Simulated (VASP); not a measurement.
Input:

```
CELL_PARAMETERS angstrom
      0.00000     3.08510     3.08510
      3.08510     0.00000     3.08510
      3.08510     3.08510     0.00000
ATOMIC_POSITIONS crystal
  Hg 0.00000 0.00000 0.00000
  Se 0.25000 0.25000 0.25000
```

All values below come from PBE GGA with D3 dispersion (zero damping), VASP's PBE PAW potentials (set 64) (plane waves; VASP 6.6.1). Run with 520 eV cut-off, Gaussian smearing of 0.050 eV, potentials Hg Se.

Give the energies of bands 2 to 11 at the high-symmetry points, in eV from the Fermi level.

| band | Γ | X | U | L | W |
|---|---|---|---|---|---|
| 2 | -6.92 | -6.75 | -6.70 | -6.76 | -6.64 |
| 3 | -6.92 | -6.46 | -6.54 | -6.76 | -6.56 |
| 4 | -6.92 | -6.46 | -6.38 | -6.21 | -6.31 |
| 5 | -6.25 | -6.15 | -6.20 | -6.21 | -6.30 |
| 6 | -6.25 | -5.92 | -5.77 | -5.96 | -5.70 |
| 7 | -0.99 | -4.88 | -5.01 | -5.22 | -5.05 |
| 8 | 0.00 | -2.12 | -2.68 | -0.89 | -2.51 |
| 9 | 0.00 | -2.12 | -1.74 | -0.89 | -2.26 |
| 10 | 0.00 | 2.74 | 2.89 | 1.11 | 3.49 |
| 11 | 5.54 | 3.10 | 4.50 | 6.27 | 5.17 |

It has no gap at this level: it comes out as a metal or semimetal.

The compound is HgSe in the zinc blende structure. It was relaxed first.
